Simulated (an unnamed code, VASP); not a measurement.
# GeCl2 (fluorite type (invented)): VASP beside the unnamed code, part 2 of 2

Wanted: the spread between two codes on one cell, functional and k mesh. The cell is generated by rule, not measured, and may not be a known phase. The cell is taken from a series of runs on this material, whose earlier steps may have relaxed, scaled, displaced or heated it; both programs get it as it stands.

VASP 6.6.1 and the unnamed code.

So far: Starting point; VASP: zone-centre phonons, LDA.

**2. VASP: zone-centre phonons, LDA (continued)**

Level of this step: LDA; plane waves and PAW (Ge_d, Cl); invented cell (VASP).

From OUTCAR (step 2):

```text
ion  position               nearest neighbor table
   1  0.000  0.000  0.000-   3 2.77   3 2.77   3 2.77   2 2.77   2 2.77   2 2.77   3 2.77   2 2.77

  LATTYP: Found a face centered cubic cell.
 ALAT       =     6.3951744740

 Subroutine GETGRP returns: Found 48 space group operations
 (whereof 48 operations were pure point group operations)

The static configuration has the point symmetry O_h .

 Found     16 irreducible k-points:

   k-points           NKPTS =     16   k-points in BZ     NKDIM =     16   number of bands    NBANDS=     20

   dimension x,y,z NGX =    36 NGY =   36 NGZ =   36
   dimension x,y,z NGXF=    72 NGYF=   72 NGZF=   72

   ENCUT  =  500.0 eV  36.75 Ry    6.06 a.u.   8.24  8.24  8.24*2*pi/ulx,y,z

   NELECT =      28.0000    total number of electrons

 k-points in reciprocal lattice and weights: Automatic mesh
   0.00000000  0.00000000  0.00000000       0.005
   0.16666667  0.00000000  0.00000000       0.037
   0.33333333  0.00000000  0.00000000       0.037
   0.50000000  0.00000000  0.00000000       0.019
   0.16666667  0.16666667  0.00000000       0.028
   0.33333333  0.16666667  0.00000000       0.111
   0.50000000  0.16666667  0.00000000       0.111
  -0.33333333  0.16666667  0.00000000       0.111
  -0.16666667  0.16666667  0.00000000       0.056
[...]
-0.33333333  0.33333333  0.16666667       0.111
  -0.33333333  0.50000000  0.16666667       0.056

 average (electrostatic) potential at core
       1 -76.8965       2 -95.7346       3 -95.7346

  Total        0.1872896      0.1872896      0.1872896      0.0000000      0.0000000     -0.0000000
  in kB        4.5890952      4.5890952      4.5890952      0.0000000      0.0000000     -0.0000000
  external PRESSURE =       4.5890952 kB  Pullay stress =       0.0000000 kB

  energy-cutoff  :      500.00
  volume of cell :       65.39
      direct lattice vectors                 reciprocal lattice vectors
     0.000000000  3.197587237  3.197587237    -0.156367900  0.156367900  0.156367900
     3.197587237  0.000000000  3.197587237     0.156367900 -0.156367900  0.156367900
     3.197587237  3.197587237  0.000000000     0.156367900  0.156367900 -0.156367900

 POSITION                                       TOTAL-FORCE (eV/Angst)
 -----------------------------------------------------------------------------------
      0.00000      0.00000      0.00000         0.000000     -0.000000      0.000000
      1.59879      1.59879      1.59879        -0.000000     -0.000000     -0.000000
      4.79638      4.79638      4.79638         0.000000      0.000000      0.000000
 -----------------------------------------------------------------------------------
    total drift:                               -0.000000      0.000000      0.000000

 MACROSCOPIC STATIC DIELECTRIC TENSOR (including local field effects in DFT)
 ------------------------------------------------------
           6.381884     0.000000     0.000000
          -0.000000     6.381884     0.000000
           0.000000     0.000000     6.381884
 ------------------------------------------------------

 PIEZOELECTRIC TENSOR (including local field effects)  for field in x, y, z        (C/m^2)
          XX          YY          ZZ          XY          YZ          ZX
  --------------------------------------------------------------------------------
  x     0.00000     0.00000     0.00000     0.00000     0.00000     0.00000
  y     0.00000     0.00000     0.00000     0.00000     0.00000     0.00000
  z     0.00000     0.00000     0.00000     0.00000     0.00000     0.00000

 BORN EFFECTIVE CHARGES (including local field effects) (in |e|, cummulative output)
 ---------------------------------------------------------------------------------
 ion    1
    1     4.09036     0.00000     0.00000
    2     0.00000     4.09036     0.00000
    3     0.00000     0.00000     4.09036
 ion    2
    1    -2.04518     0.00000     0.00000
    2     0.00000    -2.04518     0.00000
    3     0.00000     0.00000    -2.04518
 ion    3
    1    -2.04518     0.00000     0.00000
    2     0.00000    -2.04518     0.00000
    3     0.00000     0.00000    -2.04518

 Eigenvectors and eigenvalues of the dynamical matrix
 ----------------------------------------------------

   1 f  =    6.243275 THz    39.227655 2PiTHz  208.253243 cm-1    25.820100 meV
             X         Y         Z           dx          dy          dz
      0.000000  0.000000  0.000000     0.000000    0.000000    0.000000
      1.598794  1.598794  1.598794     0.000184    0.707107    0.000000
      4.796381  4.796381  4.796381    -0.000184   -0.707107   -0.000000

   2 f  =    6.243275 THz    39.227655 2PiTHz  208.253243 cm-1    25.820100 meV
             X         Y         Z           dx          dy          dz
      0.000000  0.000000  0.000000     0.000000    0.000000   -0.000000
      1.598794  1.598794  1.598794    -0.000000   -0.000000    0.707107
      4.796381  4.796381  4.796381     0.000000    0.000000   -0.707107

   3 f  =    6.243275 THz    39.227655 2PiTHz  208.253243 cm-1    25.820100 meV
             X         Y         Z           dx          dy          dz
      0.000000  0.000000  0.000000    -0.000000   -0.000000   -0.000000
      1.598794  1.598794  1.598794     0.707107   -0.000184   -0.000000
      4.796381  4.796381  4.796381    -0.707107    0.000184    0.000000

   4 f  =    0.093730 THz     0.588925 2PiTHz    3.126506 cm-1     0.387637 meV
             X         Y         Z           dx          dy          dz
      0.000000  0.000000  0.000000     0.207476    0.756815    0.039933
      1.598794  1.598794  1.598794     0.115487    0.421264    0.022228
      4.796381  4.796381  4.796381     0.115487    0.421264    0.022228

   5 f  =    0.093730 THz     0.588925 2PiTHz    3.126506 cm-1     0.387637 meV
             X         Y         Z           dx          dy          dz
      0.000000  0.000000  0.000000    -0.757802    0.206623    0.021287
      1.598794  1.598794  1.598794    -0.421813    0.115012    0.011849
      4.796381  4.796381  4.796381    -0.421813    0.115012    0.011849

   6 f  =    0.093730 THz     0.588925 2PiTHz    3.126506 cm-1     0.387637 meV
             X         Y         Z           dx          dy          dz
      0.000000  0.000000  0.000000     0.010002   -0.044133    0.784451
      1.598794  1.598794  1.598794     0.005567   -0.024566    0.436647
      4.796381  4.796381  4.796381     0.005567   -0.024566    0.436647

   7 f/i=    0.829043 THz     5.209029 2PiTHz   27.653889 cm-1     3.428644 meV
             X         Y         Z           dx          dy          dz
      0.000000  0.000000  0.000000    -0.037821   -0.202744    0.583141
      1.598794  1.598794  1.598794     0.033973    0.182118   -0.523817
      4.796381  4.796381  4.796381     0.033973    0.182118   -0.523817

   8 f/i=    0.829043 THz     5.209029 2PiTHz   27.653889 cm-1     3.428644 meV
             X         Y         Z           dx          dy          dz
      0.000000  0.000000  0.000000     0.414802    0.424378    0.174449
      1.598794  1.598794  1.598794    -0.372603   -0.381204   -0.156702
      4.796381  4.796381  4.796381    -0.372603   -0.381204   -0.156702

   9 f/i=    0.829043 THz     5.209029 2PiTHz   27.653889 cm-1     3.428644 meV
             X         Y         Z           dx          dy          dz
      0.000000  0.000000  0.000000    -0.457273    0.401731    0.110015
      1.598794  1.598794  1.598794     0.410753   -0.360862   -0.098823
      4.796381  4.796381  4.796381     0.410753   -0.360862   -0.098823

 MACROSCOPIC STATIC DIELECTRIC TENSOR IONIC CONTRIBUTION
 ------------------------------------------------------
         491.469626     0.000000    -0.000000
           0.000000   491.469626    -0.000000
          -0.000000    -0.000000   491.469626
 ------------------------------------------------------

 ELASTIC MODULI CONTR FROM IONIC RELAXATION (kBar)
 Direction    XX          YY          ZZ          XY          YZ          ZX
 --------------------------------------------------------------------------------
 XX          -0.0000      0.0000      0.0000      0.0000     -0.0000      0.0000
 YY           0.0000     -0.0000      0.0000      0.0000      0.0000     -0.0000
 ZZ           0.0000      0.0000     -0.0000     -0.0000      0.0000      0.0000
 XY           0.0000      0.0000     -0.0000    -66.6292     -0.0000     -0.0000
 YZ          -0.0000      0.0000      0.0000     -0.0000    -66.6292     -0.0000
 ZX           0.0000     -0.0000      0.0000      0.0000      0.0000    -66.6292
 --------------------------------------------------------------------------------

 PIEZOELECTRIC TENSOR IONIC CONTR  for field in x, y, z        (C/m^2)
          XX          YY          ZZ          XY          YZ          ZX
  --------------------------------------------------------------------------------
  x     0.00000    -0.00000    -0.00000    -0.00000     0.00000    -0.00000
  y     0.00000     0.00000     0.00000    -0.00000     0.00000     0.00000
  z     0.00000     0.00000     0.00000     0.00000    -0.00000    -0.00000
```

**3. The unnamed code: zone-centre phonons, LDA**

Unnamed-code runs on norm-conserving files, of PseudoDojo where its log says so.

The same cell, functional (in two slightly different forms) and mesh now go to the unnamed code.

The input, input.yaml:

```yaml
crystal:
  lattice:
    - [0.0, 3.197587237, 3.197587237]
    - [3.197587237, 0.0, 3.197587237]
    - [3.197587237, 3.197587237, 0.0]
  atoms:
    - { symbol: Ge, position: [0.0, 0.0, 0.0] }
    - { symbol: Cl, position: [0.25, 0.25, 0.25] }
    - { symbol: Cl, position: [0.75, 0.75, 0.75] }
kpoints:
  mp_grid: { grid: [6, 6, 6] }
hamiltonian:
  xc: lda
  pseudopotentials: { kind: nc, accuracy: standard }
scf:
  occupations: { method: fixed }
output:
  eigenvalues: true
basis:
  ecutwfc: 1061.24
phonons:
  method: dfpt
  dielectric: true
  rigid_motions: translations
```

Command:

```bash
$ dft run input.yaml --threads 4 --pin off --max-ram 9216MiB --backend cpu --events-out ev --progress --plain --runs-dir out
```

The program printed:

```text
Warning: basis.ecutwfc = 1061.24 eV is below the records' recommended 1061.244064 eV, and the density's cutoff is lower with it unless basis.ecutrho_ratio is high enough to keep the records' density cutoff: compare with a run at a higher cutoff
Engine: dft, aarch64-unknown-linux-gnu
Pseudopotentials: kind: nc
Pseudopotential: Ge, nc, valence charge 14, recommended cutoff 1061.244064 eV (normal), Ge.nc.paw (PseudoDojo's, or run here from an input of PseudoDojo's; its table is named by hamiltonian.pseudopotentials.accuracy)
Pseudopotential: Cl, nc, valence charge 7, recommended cutoff 761.918815 eV (normal), Cl.nc.paw (PseudoDojo's, or run here from an input of PseudoDojo's; its table is named by hamiltonian.pseudopotentials.accuracy)
Functional definition: SPW92
  exchange = slater_x
  correlation = pw_c
Crystal: 3 atoms, lattice volume = 65.388 Å³
Basis set: ecut = 1061.24 eV, 5065 PW (Γ), exchange–correlation on 100×100×100 points (8 copies of the dense FFT grid, shifted against one another)
Bands: 18, of which v1, the nominal top of the filled ones, is band 14 counted from 1 (13 counted from 0)
Symmetry: 48 space group operations
k-points: 46 of 216 (irreducible under 4 space group operations, time reversal used)
Non-local potential: Ge, projectors of the file, l = 0: 2, l = 1: 2, l = 2: 2
Non-local potential: Cl, projectors of the file, l = 0: 2, l = 1: 2, l = 2: 2
Initial density: superposition of atomic densities (chi_scale 0.1, normalization cell, long waves kept (reshape's long-wave potential 0.00 eV rms))
Initial wavefunctions: pseudopotential atomic-orbital guess
Functional: x = slater, c = lda
SCF iter   1: F=—  HF=-3323.282802 eV  |F-HF|=—  |Δ(HF+E_count)|=         —  Δρ=4.38e-2  dr2=1.37e0  ethr=3.10e-3  ⟨swp⟩=5.2  Hψ=3797  notcnv=0  defer=68
preconditioner: auto → none  [insulator: Δε(μ)=1.934 eV  Ē_g=10.096 eV  n_scr=14 (ndim 8)  ℏωp=19.5 eV  f_vac=0.049  ε∞_Penn≈4.7]
SCF iter   2: F=—  HF=-3322.735360 eV  |F-HF|=—  |Δ(HF+E_count)|=   5.47e-1  Δρ=1.43e-2  dr2=1.58e-1  ethr=3.10e-3  ⟨swp⟩=3.7  Hψ=2171  notcnv=0  defer=57
SCF iter   3: F=—  HF=-3322.689775 eV  |F-HF|=—  |Δ(HF+E_count)|=   4.56e-2  Δρ=6.06e-3  dr2=1.14e-2  ethr=5.63e-4  ⟨swp⟩=3.3  Hψ=1546  notcnv=0  defer=76
SCF iter   4: F=—  HF=-3322.687009 eV  |F-HF|=—  |Δ(HF+E_count)|=   2.77e-3  Δρ=2.09e-3  dr2=1.08e-3  ethr=4.08e-5  ⟨swp⟩=3.5  Hψ=1625  notcnv=0  defer=83
SCF iter   5: F=—  HF=-3322.686897 eV  |F-HF|=—  |Δ(HF+E_count)|=   1.13e-4  Δρ=2.34e-4  dr2=1.63e-5  ethr=3.85e-6  ⟨swp⟩=1.2  Hψ=878  notcnv=0  defer=83
SCF iter   6: F=—  HF=-3322.686893 eV  |F-HF|=—  |Δ(HF+E_count)|=   3.93e-6  Δρ=3.58e-5  dr2=3.29e-7  ethr=5.83e-8  ⟨swp⟩=2.1  Hψ=1423  notcnv=0  defer=55
SCF iter   7: F=—  HF=-3322.686817 eV  |F-HF|=—  |Δ(HF+E_count)|=   7.54e-5  Δρ=9.52e-6  dr2=2.46e-8  ethr=1.17e-9  ⟨swp⟩=2.1  Hψ=1280  notcnv=0  defer=40
SCF iter   8: F=—  HF=-3322.686817 eV  |F-HF|=—  |Δ(HF+E_count)|=   9.04e-9  Δρ=3.23e-6  dr2=2.69e-9  ethr=8.79e-11  ⟨swp⟩=2.4  Hψ=1325  notcnv=0  defer=40
SCF iter   9: F=-3322.686817 eV  HF=-3322.686817 eV  |F-HF|=1.00e-11  |Δ(HF+E_count)|=   1.14e-9  Δρ=2.37e-7  dr2=1.58e-11  ethr=1.00e-12  ⟨swp⟩=9.4  Hψ=6542  notcnv=0
SCF 1 converged in 9 iterations: F = -3322.686817 eV  dr2 = 1.58e-11
NSCF: frozen V_eff on 2 k-points
DFPT response loops at Γ: preconditioner auto → none (the input reference at scf.mixing.eps_inf says where Resta's filter doesn't serve); β = 0.50; Broyden in place of MSR1
── the response to a field inside a basis, on 6×6×6 k-points: an SCF that follows is theirs, and a resumed run solves both again ──
Bands: 15, of which v1, the nominal top of the filled ones, is band 14 counted from 1 (13 counted from 0)
k-points: 28 of 216 (irreducible under 12 space group operations)
Initial density: handed on by an earlier stage of this run
Initial wavefunctions: pseudopotential atomic-orbital guess (no wavefunctions were taken with the density)
Eigensolver: Dense (28 Hₖ)
SCF iter   1: F=—  HF=-3322.680691 eV  |F-HF|=—  |Δ(HF+E_count)|=         —  Δρ=9.28e-5  dr2=5.37e-7  ethr=1.00e-1
preconditioner: auto → none  [insulator: Δε(μ)=2.434 eV  Ē_g=15.652 eV  n_scr=14 (ndim 8)  ℏωp=24.3 eV  f_vac=0.071  ε∞_Penn≈3.4]
SCF iter   2: F=—  HF=-3322.680691 eV  |F-HF|=—  |Δ(HF+E_count)|=   2.24e-7  Δρ=4.61e-5  dr2=1.21e-7  ethr=1.92e-9
SCF iter   3: F=-3322.680691 eV  HF=-3322.680691 eV  |F-HF|=1.32e-8  |Δ(HF+E_count)|=   9.28e-8  Δρ=4.58e-6  dr2=1.62e-8  ethr=4.31e-10
SCF 1 converged in 3 iterations: F = -3322.680691 eV  dr2 = 1.62e-8
DFPT response loops at Γ: mixed as the last ones told, above
SCF converged after 9 iterations
Free energy (F): -3322.686817 eV
Harris-Foulkes:  -3322.686817 eV  (|F-HF|=1.00e-11)
Internal energy: -3322.686817 eV  (E = F + TS)
E sigma→0 (E₀):  -3322.686817 eV
Fermi energy:    5.110841 eV
--- Per-component energies (eV) ---
  E_band       = -196.025653
  E_kinetic    = 2125.220279
  E_local      = -2407.876229  (includes V_loc(G=0)·N_el)
  E_nonlocal   = -1138.995444
  E_hartree    = 916.164406
  E_xc         = -825.507170
  E_vxc        = -606.703164  (∫ρ·V_xc dr)
  E_ewald      = -1991.692659
  E_smearing   = -0.000000  (= −TS)
  E_closure    = 0.000000  (closes the sum)
  Σ components = -3322.686817   (vs F -3322.686817, Δ=0.00e0)
--- Band table (eV; the first three rows and the last of 46) ---
  k-point 0: bands = [... 10 lower, 1.9804, 3.3890, 3.3890, 3.3890, 7.6385, 7.6385, 7.6385, 12.8216]
  k-point 1: bands = [... 10 lower, 1.9458, 3.2295, 3.2295, 4.2029, 7.9124, 7.9772, 7.9772, 13.3036]
  k-point 2: bands = [... 10 lower, 1.9170, 2.8888, 2.8888, 4.9050, 8.7984, 8.7984, 9.1561, 13.9563]
  k-point 45: bands = [... 10 lower, 2.0639, 4.0928, 4.2988, 4.4743, 9.4871, 9.5113, 9.7405, 12.5522]
--- Phonons (Γ-DFPT): 2 representative perturbations + reference, on 46 of 216 k-points (Σ response iterations 8) ---
  k mesh reduced under 4 symmetry operations, with k and −k counted as one. Each operation leaves every solved perturbation unchanged. A smaller set is not considered because the run solves the response to a homogeneous field
  ASR residual: 3.724e-4 → 0.000e0 eV/Å²; symmetrization residual: 8.808e-6 eV/Å²
  ASR residual per site (eV/Å²): 3.72e-4 1.29e-4 1.29e-4
  Γ frequencies (cm⁻¹): -27.99 -27.99 -27.99 0.00 0.00 0.00 208.41 208.41 208.41
  ε∞ (high-frequency dielectric tensor):
        6.366933    -0.000000     0.000000
       -0.000000     6.366933    -0.000000
        0.000000    -0.000000     6.366933
  softest optical mode at Γ: -27.99 cm⁻¹; the repairs (sum rule, projections) moved no ω² at Γ by more than (1.42 cm⁻¹)²
  Born effective charges Z* (e; rows j = field, columns β = displacement):
    site 0:
         4.07111    0.00000    0.00000
        -0.00000    4.07111   -0.00000
         0.00000    0.00000    4.07111
    site 1:
        -2.03555   -0.00000    0.00000
         0.00000   -2.03555   -0.00000
        -0.00000    0.00000   -2.03555
    site 2:
        -2.03555   -0.00000   -0.00000
        -0.00000   -2.03555    0.00000
        -0.00000   -0.00000   -2.03555
  Z* charge neutrality: 1.242e-3 e pre-enforcement
  solved inside a basis spanned on kpoints, on 6×6×6 k-points, its susceptibility summed on 10×10×10: ε∞ is read to err by 1.9e-2, Z* by 1.6e-2 e (field_mesh: kpoints solves on kpoints); Z* is corrected for what the basis lacks
  optical modes at Γ without the LO–TO term, one row a degenerate level:
      ω (cm⁻¹)  modes    IR ((D/Å)²/amu)
        -27.99      3            31.9734
        208.41      3             0.0000
  optical modes at Γ + LO–TO along q̂ = [1.0000, 0.0000, 0.0000]:
      ω (cm⁻¹)  modes    IR ((D/Å)²/amu)
        -27.99      2            21.3156
        208.41      3             0.0000
        231.99      1            10.6578
  optical modes at Γ + LO–TO along q̂ = [0.0000, 1.0000, 0.0000]:
      ω (cm⁻¹)  modes    IR ((D/Å)²/amu)
        -27.99      2            21.3156
        208.41      3             0.0000
        231.99      1            10.6578
  optical modes at Γ + LO–TO along q̂ = [0.0000, 0.0000, 1.0000]:
      ω (cm⁻¹)  modes    IR ((D/Å)²/amu)
        -27.99      2            21.3156
        208.41      3             0.0000
        231.99      1            10.6578
```

Wall time 37 s (4 threads of Arm Neoverse V1, shared host); peak memory 1.1 GiB.

Reading the cycles: dr2 is the Hartree energy of the density residual (eV), the measure of convergence; HF is the Harris–Foulkes estimate of the energy, which meets the free energy F at convergence.

**4. Side by side**

Known differences besides the potentials themselves: the two LDA forms differ slightly; fixed occupations in the unnamed code, narrow Gaussian smearing in VASP; VASP's response is taken on the typed mesh, the unnamed code refines its own for the field response alone; the cutoff is 1061.24 eV in the unnamed code and 500 eV in VASP; VASP's log shows a relativistic correction to its local exchange, the unnamed code's none. Total energies have different zeros and are not compared.

Both answers:

```tsv
quantity	unnamed code	VASP	difference
ε∞ xx	6.37	6.38	-0.23 %
ε∞ yy	6.37	6.38	-0.23 %
ε∞ zz	6.37	6.38	-0.23 %
Born charge of Ge1 (mean of the diagonal) (e)	4.07	4.09	-0.02
Born charge of Cl2 (mean of the diagonal) (e)	-2.04	-2.05	+0.01
optical mode 1 to 3 (imaginary, printed as negative) (cm⁻¹)	-28.0	-27.7	-0.3
optical mode 4 to 6 (cm⁻¹)	208.4	208.3	+0.08 %
```

Modes are paired by rising frequency, not by their patterns, so a pair may set unlike modes beside each other; they are those without the splitting of longitudinal modes.

**5. Summary of results**

```yaml
r_m_s_difference_of_the_optical_zone_centre_modes_each_program_s_sorted_by_frequency_zone_centre_phonons_lda: 0.26 cm⁻¹
```

**Reading.** The r.m.s. difference of the optical zone-centre modes, each program's sorted by frequency is 0.26 cm⁻¹ (zone-centre phonons, LDA). Such differences can come from data sets, numerical settings and the points named under the comparisons, not from the functional's error against experiment.

[Lines on the potential files, build, host, timing and source positions are cut from VASP's logs without a mark.]

[Logs are printed without paths, hosts, clocks, repeated set-up lines and the standing remarks that a program may print on its own settings, such as how far it seeks lower states.]

[Hosts, paths, dates, database ids (printed as entryN), source tags and the programs' standing remarks are cut or masked in the printed files.]

[VASP runs that did not converge can be left out without a line of their own.]
